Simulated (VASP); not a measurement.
# Ba3Sn3Ge (Pm-3m) in VASP: single point with PBE

Aim: the single point of Ba3Sn3Ge with PBE.

Program: VASP 6.6.1. These are calculated values, not measurements. Logs are shortened: lines on timing, memory, paths and dates and some standing lists are left out, and cuts for length are marked.

**1. The cell of the first run**

The structure is cubic, space group Pm-3m (No. 221). The conventional cell has a = 6.919 Å, b = 6.919 Å, c = 6.919 Å, α = 90.00°, β = 90.00°, γ = 90.00°. Ba (site symmetry 4/mmm) has 4 Sn at 3.46 Å and 2 Ge at 3.46 Å as nearest neighbours. Sn (site symmetry 4/mmm) is surrounded by 4 Ba at 3.46 Å. Ge (site symmetry m-3m) is surrounded by 6 Ba at 3.46 Å.

The cell was built by a generator and needn't be a form met in nature.

**2. Single point, PBE (species swapped into the Ca3PCl3 type (Pm-3m, No. 221))**

Input file INCAR:

```
SYSTEM = Ba3Sn3Ge
PREC     = Accurate       ! precision mode
ENCUT    = 520            ! plane-wave cutoff, eV
EDIFF    = 1E-6           ! SCF threshold, eV
ISMEAR   = 0              ! smearing method
SIGMA    = 0.1            ! smearing width, eV
LREAL    = .False.        ! projectors in reciprocal space
LASPH    = .True.         ! aspherical terms in the spheres
NELM     = 100            ! most SCF steps
ALGO     = Fast           ! electronic algorithm
ISIF     = 2              ! what is computed and relaxed
LWAVE    = .False.        ! write WAVECAR
LCHARG   = .True.         ! write CHGCAR
GGA      = PE             ! functional
LELF     = .True.         ! ELF
LVHAR    = .True.       
NBANDS   = 52             ! bands
```

Input file KPOINTS:

```
regular mesh
0
Gamma
  4 4 4
  0 0 0
```

Input file POSCAR:

```
Ba3Sn3Ge
1.0
    6.9187008991      0.0000000000      0.0000000000
    0.0000000000      6.9187008991      0.0000000000
    0.0000000000      0.0000000000      6.9187008991
Ba Sn Ge
3 3 1
Direct
    0.0000000000      0.5000000000      0.0000000000
    0.0000000000      0.0000000000      0.5000000000
    0.5000000000      0.0000000000      0.0000000000
    0.5000000000      0.5000000000      0.0000000000
    0.0000000000      0.5000000000      0.5000000000
    0.5000000000      0.0000000000      0.5000000000
    0.0000000000      0.0000000000      0.0000000000
```

Potentials or basis: VASP PAW PBE potentials, release 64 (Ba_sv, Sn_d, Ge_d).

The run is started by

```
cat potpaw_PBE.64/Ba_sv/POTCAR potpaw_PBE.64/Sn_d/POTCAR potpaw_PBE.64/Ge_d/POTCAR > POTCAR
mpirun -np 1 vasp_std > vasp.out
```

OUTCAR:

```text
SYSTEM = Ba3Sn3Ge
   PREC = Accurate
   ENCUT = 520
   EDIFF = 1E-6
   ISMEAR = 0
   LREAL = .False.
   LASPH = .True.
   NELM = 100
   ISIF = 2
   GGA = PE

 ion  position               nearest neighbor table
   1  0.000  0.500  0.000-   4 3.46   5 3.46   7 3.46   5 3.46   7 3.46   4 3.46
   2  0.000  0.000  0.500-   5 3.46   6 3.46   7 3.46   7 3.46   5 3.46   6 3.46
   3  0.500  0.000  0.000-   4 3.46   6 3.46   7 3.46   6 3.46   4 3.46   7 3.46
   4  0.500  0.500  0.000-   1 3.46   3 3.46   3 3.46   1 3.46
   5  0.000  0.500  0.500-   1 3.46   2 3.46   1 3.46   2 3.46
   6  0.500  0.000  0.500-   2 3.46   3 3.46   3 3.46   2 3.46
   7  0.000  0.000  0.000-   1 3.46   2 3.46   3 3.46   2 3.46   1 3.46   3 3.46

  LATTYP: Found a simple cubic cell.
 ALAT       =     6.9187008991

  Lattice vectors:

 A1 = (   6.9187008991,   0.0000000000,   0.0000000000)
 A2 = (   0.0000000000,   6.9187008991,   0.0000000000)
 A3 = (   0.0000000000,   0.0000000000,   6.9187008991)

Analysis of symmetry for initial positions (statically):
=====================================================================
 Subroutine PRICEL returns:
 Original cell was already a primitive cell.

 Routine SETGRP: Setting up the symmetry group for a
 simple cubic supercell.

 Subroutine GETGRP returns: Found 48 space group operations
 (whereof 48 operations were pure point group operations)
 out of a pool of 48 trial point group operations.

The static configuration has the point symmetry O_h .

Analysis of symmetry for dynamics (positions and initial velocities):
=====================================================================
 Subroutine PRICEL returns:
 Original cell was already a primitive cell.

 Routine SETGRP: Setting up the symmetry group for a
 simple cubic supercell.

 Subroutine GETGRP returns: Found 48 space group operations
 (whereof 48 operations were pure point group operations)
 out of a pool of 48 trial point group operations.

The dynamic configuration has the point symmetry O_h .

 Subroutine INISYM returns: Found 48 space group operations
 (whereof 48 operations are pure point group operations),
 and found     1 'primitive' translations

----------------------------------------------------------------------------------------

                                     Primitive cell

  volume of cell :     331.1873

  direct lattice vectors                    reciprocal lattice vectors
     6.918700899  0.000000000  0.000000000     0.144535804  0.000000000  0.000000000
     0.000000000  6.918700899  0.000000000     0.000000000  0.144535804  0.000000000
     0.000000000  0.000000000  6.918700899     0.000000000  0.000000000  0.144535804

  length of vectors
     6.918700899  6.918700899  6.918700899     0.144535804  0.144535804  0.144535804

  position of ions in fractional coordinates (direct lattice)
     0.000000000  0.500000000  0.000000000
     0.000000000  0.000000000  0.500000000
     0.500000000  0.000000000  0.000000000
     0.500000000  0.500000000  0.000000000
     0.000000000  0.500000000  0.500000000
     0.500000000  0.000000000  0.500000000
     0.000000000  0.000000000  0.000000000

  ion indices of the primitive-cell ions
   primitive index   ion index
                 1           1
                 2           2
                 3           3
                 4           4
                 5           5
                 6           6
                 7           7

----------------------------------------------------------------------------------------

 KPOINTS: regular mesh

Automatic generation of k-mesh.
 Grid dimensions read from file:
 generate k-points for:    4    4    4

 Generating k-lattice:

  Cartesian coordinates                     Fractional coordinates (reciprocal lattice)
     0.036133951  0.000000000  0.000000000     0.250000000  0.000000000  0.000000000
     0.000000000  0.036133951  0.000000000     0.000000000  0.250000000  0.000000000
     0.000000000  0.000000000  0.036133951     0.000000000  0.000000000  0.250000000

  Length of vectors
     0.036133951  0.036133951  0.036133951

  Shift w.r.t. Gamma in fractional coordinates (k-lattice)
     0.000000000  0.000000000  0.000000000

 Subroutine IBZKPT returns following result:
 ===========================================

 Found     10 irreducible k-points:

 Following reciprocal coordinates:
            Coordinates               Weight
  0.000000  0.000000  0.000000      1.000000
  0.250000  0.000000  0.000000      6.000000
  0.500000  0.000000  0.000000      3.000000
  0.250000  0.250000  0.000000     12.000000
  0.500000  0.250000  0.000000     12.000000
  0.500000  0.500000  0.000000      3.000000
  0.250000  0.250000  0.250000      8.000000
  0.500000  0.250000  0.250000     12.000000
  0.500000  0.500000  0.250000      6.000000
  0.500000  0.500000  0.500000      1.000000
   k-points           NKPTS =     10   k-points in BZ     NKDIM =     10   number of bands    NBANDS=     52
   number of dos      NEDOS =    301   number of ions     NIONS =      7
   total plane-waves  NPLWV = 157464
   dimension x,y,z NGX =    54 NGY =   54 NGZ =   54
   dimension x,y,z NGXF=   108 NGYF=  108 NGZF=  108
   ions per type =               3   3   1
   NGX,Y,Z   is equivalent  to a cutoff of  12.98, 12.98, 12.98 a.u.
   NGXF,Y,Z  is equivalent  to a cutoff of  25.95, 25.95, 25.95 a.u.
 SYSTEM =  Ba3Sn3Ge
   PREC   = accura    normal or accurate (medium, high low for compatibility)
   ISTART =      0    job   : 0-new  1-cont  2-samecut
   ICHARG =      2    charge: 1-file 2-atom 10-const
   ISPIN  =      1    spin polarized calculation?
   LNONCOLLINEAR =      F non collinear calculations
   LSORBIT =      F    spin-orbit coupling
   LASPH  =      T    aspherical Exc in radial PAW
   ENCUT  =  520.0 eV  38.22 Ry    6.18 a.u.  12.86 12.86 12.86*2*pi/ulx,y,z
   NELM   =    100;   NELMIN=  2; NELMDL= -5     # of ELM steps
   EDIFF  = 0.1E-05   stopping-criterion for ELM
   LREAL  =      F    real-space projection
   EDIFFG = 0.1E-04   stopping-criterion for IOM
   NSW    =      0    number of steps for IOM
   IBRION =     -1    ionic relax: 0-MD 1-quasi-New 2-CG
   NFREE  =      0    steps in history (QN), initial steepest desc. (CG)
   ISIF   =      2    stress and relaxation
   ISYM   =      2    0-nonsym 1-usesym 2-fastsym
   POTIM  = 0.5000    time-step for ionic-motion
   TEBEG  =    0.0;   TEEND  =   0.0 temperature during run
   PSTRESS=    0.0 pullay stress
   NELECT =      86.0000    total number of electrons
   NUPDOWN=      -1.0000    fix difference up-down
   EMIN   =  10.00;   EMAX   =-10.00  energy-range for DOS
   EFERMI =   0.00;   METHOD = LEGACY
   ISMEAR =     0;   SIGMA  =   0.10  broadening in eV -4-tet -1-fermi 0-gaus
   EFERMI_NEDOS =   21; number of points for ismear=-14 and -15
   IALGO  =     68    algorithm
   IMIX   =      4    mixing-type and parameters
     AMIX     =   0.40;   BMIX     =  1.00
     AMIX_MAG =   1.60;   BMIX_MAG =  1.00
  volume/ion in A,a.u.               =      47.31       319.28
  Fermi-wavevector in a.u.,A,eV,Ry     =   1.044439  1.973704 14.841955  1.090853
  Thomas-Fermi vector in A             =   2.179192
   LORBIT       =      0    0 simple, 1 ext, 2 COOP (PROOUT), +10 PAW based schemes
   GGA     = PE    functional components
   LHFCALC =     F    Hartree Fock is set to
   AEXX    =    0.0000 exact exchange contribution
   IVDW    =     0    specifies the selected vdW correction
   LEPSILON=     F    determine dielectric tensor
   LRPA    =     F    only Hartree local field effects (RPA)
 non-spin polarized calculation
 RMM-DIIS sequential band-by-band and
 Gauss-broadening in eV      SIGMA  =   0.10
  energy-cutoff  :      520.00
  volume of cell :      331.19
 maximum number of plane-waves:      9008
 NGX is ok and might be reduce to    54
   NGX = 25   NGY = 25   NGZ = 25

 number of electron      86.0000001 magnetization

 Free energy of the ion-electron system (eV)
  ---------------------------------------------------
  ext. energy  EPLUGINS =         0.00000000
  ---------------------------------------------------
  free energy    TOTEN  =       -20.15762736 eV

  energy without entropy =      -20.10481003  energy(sigma->0) =      -20.13121869

 E-fermi :   1.9225     XC(G=0):  -7.8792

 val. band max:        1.8897985143   @ k =   0.5000   0.2500   0.2500
 cond. band min:       1.9588288428   @ k =   0.2500   0.0000   0.0000
 fundamental gap:      0.0690303286
 Fermi energy:         1.9224781224

 k-point     1 :       0.0000    0.0000    0.0000
  band No.  band energies     occupation
      1     -25.5926      2.00000
      2     -25.5789      2.00000
      3     -25.5789      2.00000
      4     -21.9313      2.00000
      5     -21.9313      2.00000
      6     -21.9235      2.00000
[... 44 lines left out ...]
     51       3.4985      0.00000
     52       4.9497      0.00000

 k-point     2 :       0.2500    0.0000    0.0000
  band No.  band energies     occupation
      1     -25.5906      2.00000
      2     -25.5804      2.00000
      3     -25.5785      2.00000
      4     -21.9316      2.00000
      5     -21.9313      2.00000
      6     -21.9235      2.00000
[... 44 lines left out ...]
     51       4.1437      0.00000
     52       4.6702      0.00000

 k-point     3 :       0.5000    0.0000    0.0000
  band No.  band energies     occupation
      1     -25.5874      2.00000
      2     -25.5831      2.00000
      3     -25.5782      2.00000
      4     -21.9320      2.00000
      5     -21.9313      2.00000
      6     -21.9235      2.00000
[... 44 lines left out ...]
     51       5.4900      0.00000
     52       5.5483      0.00000
[... 276 lines left out ...]
 k-point     9 :       0.5000    0.5000    0.2500
  band No.  band energies     occupation
      1     -25.5821      2.00000
      2     -25.5821      2.00000
      3     -25.5820      2.00000
      4     -21.9323      2.00000
      5     -21.9320      2.00000
      6     -21.9235      2.00000
[... 44 lines left out ...]
     51       5.6557      0.00000
     52       5.9352      0.00000

 k-point    10 :       0.5000    0.5000    0.5000
  band No.  band energies     occupation
      1     -25.5818      2.00000
      2     -25.5818      2.00000
      3     -25.5818      2.00000
      4     -21.9323      2.00000
      5     -21.9323      2.00000
      6     -21.9235      2.00000
[... 44 lines left out ...]
     51       6.2564      0.00000
     52       6.3753      0.00000

------------------------ aborting loop because EDIFF is reached ----------------------------------------

  FORCE on cell =-STRESS in cart. coord.  units (eV):
  Direction    XX          YY          ZZ          XY          YZ          ZX
  --------------------------------------------------------------------------------------
  -------------------------------------------------------------------------------------
  Total        0.3790183      0.3790183      0.3790183      0.0000000      0.0000000     -0.0000000
  in kB        1.8335685      1.8335685      1.8335685      0.0000000      0.0000000     -0.0000000
  external PRESSURE =       1.8335685 kB  Pullay stress =       0.0000000 kB

 VOLUME and BASIS-vectors are now :
 -----------------------------------------------------------------------------
  energy-cutoff  :      520.00
  volume of cell :      331.19
      direct lattice vectors                 reciprocal lattice vectors
     6.918700899  0.000000000  0.000000000     0.144535804  0.000000000  0.000000000
     0.000000000  6.918700899  0.000000000     0.000000000  0.144535804  0.000000000
     0.000000000  0.000000000  6.918700899     0.000000000  0.000000000  0.144535804

 POSITION                                       TOTAL-FORCE (eV/Angst)
 -----------------------------------------------------------------------------------
      0.00000      3.45935      0.00000         0.000000      0.000000      0.000000
      0.00000      0.00000      3.45935         0.000000      0.000000      0.000000
      3.45935      0.00000      0.00000         0.000000      0.000000      0.000000
      3.45935      3.45935      0.00000         0.000000      0.000000      0.000000
      0.00000      3.45935      3.45935         0.000000      0.000000      0.000000
      3.45935      0.00000      3.45935         0.000000      0.000000      0.000000
      0.00000      0.00000      0.00000         0.000000      0.000000      0.000000
 -----------------------------------------------------------------------------------
    total drift:                                0.000000      0.000000      0.000000

  FREE ENERGIE OF THE ION-ELECTRON SYSTEM (eV)
  ---------------------------------------------------
  free  energy   TOTEN  =       -20.1576273562 eV

  energy  without entropy=      -20.1048100260  energy(sigma->0) =      -20.13121869
```

Wall time 19 min (1 thread of Intel Xeon Platinum 8375C at 2.90GHz (Ice Lake), shared host); peak memory 0.5 GiB.

What came out:

| Property | Result |
| --- | --- |
| Free energy | -20.1576 eV |
| Pressure | 0.2 GPa |
| Band gap on the k mesh | none (metal or under the smearing width) |
